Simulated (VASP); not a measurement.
# SrTe (P1) in VASP: single point with PBEsol

Aim: the single point of SrTe with PBEsol.

Everything below comes from runs of VASP 6.6.1. Logs are shortened: lines on timing, memory, paths and dates and some standing lists are left out, and cuts for length are marked.

## (1) The cell of the first run

The typed cell holds 16 atoms: a = 9.483 Å, b = 9.483 Å, c = 9.483 Å, α = 60.00°, β = 60.00°, γ = 60.00°.

## (2) Single point, PBEsol

Input file INCAR:

```
  ALGO = Normal
  EDIFF = 1E-6
  ENCUT = 400
  GGA = PS
  GGA_COMPAT = F
  ISIF = 2
  ISMEAR = -1
  LASPH = T
  LCHARG = F
  LREAL = F
  LWAVE = F
  NBANDS = 78
  NELM = 120
  PREC = Accurate
  SIGMA = 0.19
```

Input file KPOINTS:

```
k-points
0
Gamma
  2 2 2
```

Input file POSCAR:

```
SrTe
1.0
    0.0000000000      6.7055164041      6.7055164041
    6.7055164041      0.0000000000      6.7055164041
    6.7055164041      6.7055164041      0.0000000000
Sr Te
8 8
Direct
   -0.0087479467      0.0018181299      0.0119195145
    0.0047575009     -0.0225746223      0.5148355909
    0.0050623991      0.4932599968     -0.0042742420
   -0.0015957011      0.5170026872      0.4971101104
    0.4968999849     -0.0179930959      0.0179377684
    0.4976721849      0.0121036167      0.4882551623
    0.5023289478      0.5286274444     -0.0206385298
    0.5157692252      0.4881586746      0.5032314883
    0.2419314788      0.2582643000      0.2457177644
    0.2663285558      0.2384662722      0.7312219081
    0.2557331004      0.7516589620      0.2453732719
    0.2490066237      0.7496104248      0.7508823626
    0.7301895492      0.2494775792      0.2635512157
    0.7248273969      0.2504585626      0.7673950357
    0.7444316290      0.7560022517      0.2443596289
    0.7483906828      0.7476663538      0.7631664277
```

Potentials or basis: VASP PAW PBE potentials, release 64 (Sr_sv, Te).

Launch:

```
cat potpaw_PBE.64/Sr_sv/POTCAR potpaw_PBE.64/Te/POTCAR > POTCAR
mpirun -np 1 vasp_std > vasp.out
```

OUTCAR:

```text
EDIFF = 1E-6
   ENCUT = 400
   GGA = PS
   ISIF = 2
   ISMEAR = -1
   LASPH = T
   LREAL = F
   NELM = 120
   PREC = Accurate

 ion  position               nearest neighbor table
   1  0.991  0.002  0.012-  15 3.31  11 3.34  13 3.35  14 3.43  12 3.44  10 3.44   4 4.60   6 4.60
                             3 4.65   7 4.68   2 4.72   5 4.73   5 4.76   2 4.77   7 4.82   3 4.84
   2  0.005  0.977  0.515-  12 3.22  16 3.26  11 3.33   9 3.48  13 3.53  14 3.53   4 4.48   3 4.58
                             5 4.69   1 4.72   6 4.72   8 4.74   8 4.75   1 4.77   6 4.78   5 4.79
   3  0.005  0.493  0.996-   9 3.27  16 3.28  12 3.36  15 3.43  13 3.48  10 3.48   2 4.58   4 4.65
                             1 4.65   7 4.69   8 4.73   5 4.73   8 4.76   5 4.76   7 4.81   1 4.84
   4  0.998  0.517  0.497-  11 3.30  16 3.34  10 3.38  15 3.40   9 3.42  14 3.62   2 4.48   1 4.60
                             7 4.64   3 4.65   8 4.69   6 4.72   6 4.76   8 4.80   3 4.84   7 4.85
   5  0.497  0.982  0.018-  11 3.16  15 3.18  16 3.28  14 3.33   9 3.39  10 3.48   7 4.47   6 4.61
                             8 4.65   2 4.69   3 4.73   1 4.73   1 4.76   3 4.76   2 4.79   8 4.84
   6  0.498  0.012  0.488-  10 3.15  13 3.15   9 3.34  15 3.35  12 3.43  16 3.53   1 4.60   5 4.61
                             7 4.62   8 4.68   2 4.72   4 4.72   4 4.76   2 4.78   8 4.82   7 4.86
   7  0.502  0.529  0.979-  16 3.13  12 3.24  11 3.29  14 3.31  13 3.45   9 3.56   5 4.47   6 4.62
                             4 4.64   8 4.65   1 4.68   3 4.69   3 4.81   1 4.82   4 4.85   8 4.85
   8  0.516  0.488  0.503-  14 3.18  13 3.22  15 3.34  10 3.35  12 3.42  11 3.47   5 4.65   7 4.65
                             6 4.68   4 4.69   3 4.73   2 4.74   2 4.75   3 4.76   4 4.80   6 4.82
   9  0.242  0.258  0.246-   3 3.27   6 3.34   5 3.39   4 3.42   2 3.48   7 3.56
  10  0.266  0.238  0.731-   6 3.15   8 3.35   4 3.38   1 3.44   5 3.48   3 3.48
  11  0.256  0.752  0.245-   5 3.16   7 3.29   4 3.30   2 3.33   1 3.34   8 3.47
  12  0.249  0.750  0.751-   2 3.22   7 3.24   3 3.36   8 3.42   6 3.43   1 3.44
  13  0.730  0.249  0.264-   6 3.15   8 3.22   1 3.35   7 3.45   3 3.48   2 3.53
  14  0.725  0.250  0.767-   8 3.18   7 3.31   5 3.33   1 3.43   2 3.53   4 3.62
  15  0.744  0.756  0.244-   5 3.18   1 3.31   8 3.34   6 3.35   4 3.40   3 3.43
  16  0.748  0.748  0.763-   7 3.13   2 3.26   5 3.28   3 3.28   4 3.34   6 3.53

  LATTYP: Found a face centered cubic cell.
 ALAT       =    13.4110328082

  Lattice vectors:

 A1 = (   0.0000000000,   6.7055164041,   6.7055164041)
 A2 = (   6.7055164041,   0.0000000000,   6.7055164041)
 A3 = (   6.7055164041,   6.7055164041,   0.0000000000)

Analysis of symmetry for initial positions (statically):
=====================================================================
 Subroutine PRICEL returns:
 Original cell was already a primitive cell.

 Routine SETGRP: Setting up the symmetry group for a
 face centered cubic supercell.

[... 141 lines left out ...]
   NUPDOWN=      -1.0000    fix difference up-down
   EMIN   =  10.00;   EMAX   =-10.00  energy-range for DOS
   EFERMI =   0.00;   METHOD = LEGACY
   ISMEAR =    -1;   SIGMA  =   0.19  broadening in eV -4-tet -1-fermi 0-gaus
   EFERMI_NEDOS =   21; number of points for ismear=-14 and -15
   IALGO  =     38    algorithm
   IMIX   =      4    mixing-type and parameters
     AMIX     =   0.40;   BMIX     =  1.00
     AMIX_MAG =   1.60;   BMIX_MAG =  1.00
  volume/ion in A,a.u.               =      37.69       254.33
  Fermi-wavevector in a.u.,A,eV,Ry     =   0.976568  1.845446 12.975679  0.953686
  Thomas-Fermi vector in A             =   2.107197
   LORBIT       =      0    0 simple, 1 ext, 2 COOP (PROOUT), +10 PAW based schemes
   GGA     = PS    functional components
   LHFCALC =     F    Hartree Fock is set to
   AEXX    =    0.0000 exact exchange contribution
   IVDW    =     0    specifies the selected vdW correction
   LEPSILON=     F    determine dielectric tensor
   LRPA    =     F    only Hartree local field effects (RPA)
 non-spin polarized calculation
  energy-cutoff  :      400.00
  volume of cell :      603.01
 maximum number of plane-waves:     10969
 NGX is ok and might be reduce to    64
   NGX = 31   NGY = 31   NGZ = 31

 number of electron     128.0000002 magnetization

 Free energy of the ion-electron system (eV)
  ---------------------------------------------------
  ext. energy  EPLUGINS =         0.00000000
  ---------------------------------------------------
  free energy    TOTEN  =       -69.89408533 eV

  energy without entropy =      -69.86250637  energy(sigma->0) =      -69.87829585

 E-fermi :   3.4872     XC(G=0):  -8.5855

 val. band max:        2.6402527889   @ k =   0.0000   0.0000   0.0000
 cond. band min:       4.2575599997   @ k =   0.0000   0.0000   0.0000
 fundamental gap:      1.6173072108
 Fermi energy:         3.4872022665

 k-point     1 :       0.0000    0.0000    0.0000
  band No.  band energies     occupation
      1     -32.2120      2.00000
      2     -32.1384      2.00000
      3     -32.1347      2.00000
      4     -32.1179      2.00000
      5     -31.9330      2.00000
      6     -31.9252      2.00000
[... 621 lines left out ...]
     75       6.7546      0.00000
     76       6.7858      0.00000
 [bands above 76 left out]

------------------------ aborting loop because EDIFF is reached ----------------------------------------

  FORCE on cell =-STRESS in cart. coord.  units (eV):
  Direction    XX          YY          ZZ          XY          YZ          ZX
  --------------------------------------------------------------------------------------
  -------------------------------------------------------------------------------------
  Total       -3.8411761     -3.5344174     -2.4975302      0.2754140      0.1885969      0.1281180
  in kB      -10.2058249     -9.3907816     -6.6358207      0.7317620      0.5010932      0.3404037
  external PRESSURE =      -8.7441424 kB  Pullay stress =       0.0000000 kB

 VOLUME and BASIS-vectors are now :
 -----------------------------------------------------------------------------
  energy-cutoff  :      400.00
  volume of cell :      603.01
      direct lattice vectors                 reciprocal lattice vectors
     0.000000000  6.705516404  6.705516404    -0.074565473  0.074565473  0.074565473
     6.705516404  0.000000000  6.705516404     0.074565473 -0.074565473  0.074565473
     6.705516404  6.705516404  0.000000000     0.074565473  0.074565473 -0.074565473

 POSITION                                       TOTAL-FORCE (eV/Angst)
 -----------------------------------------------------------------------------------
      0.09212      6.72678      6.65905        -0.128612     -0.260237      0.200800
     10.00638      3.48414      6.58604         0.346984     -0.368110      0.442294
      9.98442      6.71080      3.34151        -0.024840      0.202484     -0.086757
      6.80015     10.02820     10.16159        -0.380758      0.072496     -0.370759
      6.70515      3.45225      9.91683         0.288690     -0.466494      0.517015
      3.35516      6.61115      3.41831        -0.211231     -0.053925     -0.391447
[... 8 lines left out ...]
      6.70794      6.63036     10.06118        -0.073634      0.462330     -0.019048
     10.13091     10.13577     10.03184        -0.246902     -0.211891      0.329969
 -----------------------------------------------------------------------------------
    total drift:                               -0.000148     -0.000083     -0.000058

  FREE ENERGIE OF THE ION-ELECTRON SYSTEM (eV)
  ---------------------------------------------------
  free  energy   TOTEN  =       -69.8940853337 eV

  energy  without entropy=      -69.8625063676  energy(sigma->0) =      -69.87829585
```

Run time: 5.7 min. Hardware: 1 thread of Oxide Virtual Turin-like, shared host; peak memory 0.64 GiB.

What came out:

```yaml
Free_energy: -69.8941 eV
Pressure: -0.9 GPa
Largest_force: 0.900 eV/Å
Band_gap_on_the_k_mesh: 1.62 eV
```

Forces on the atoms (eV/Å):
```
Sr  -0.129 -0.260  0.201
Sr   0.347 -0.368  0.442
Sr  -0.025  0.202 -0.087
Sr  -0.381  0.072 -0.371
Sr   0.289 -0.466  0.517
Sr  -0.211 -0.054 -0.391
Sr  -0.184  0.270 -0.839
Sr   0.216 -0.249 -0.112
Te   0.062  0.114 -0.097
Te   0.735 -0.011 -0.207
Te   0.183  0.014 -0.382
Te   0.029 -0.034  0.018
Te  -0.362  0.126  0.607
Te  -0.249  0.394  0.390
Te  -0.074  0.462 -0.019
Te  -0.247 -0.212  0.330
```

Caveat: the atoms stand as in a frame of molecular dynamics; the PAW data sets were made with another functional, which shifts forces and pressure a little; spin-orbit coupling is left out, which moves the levels of the heavy elements.
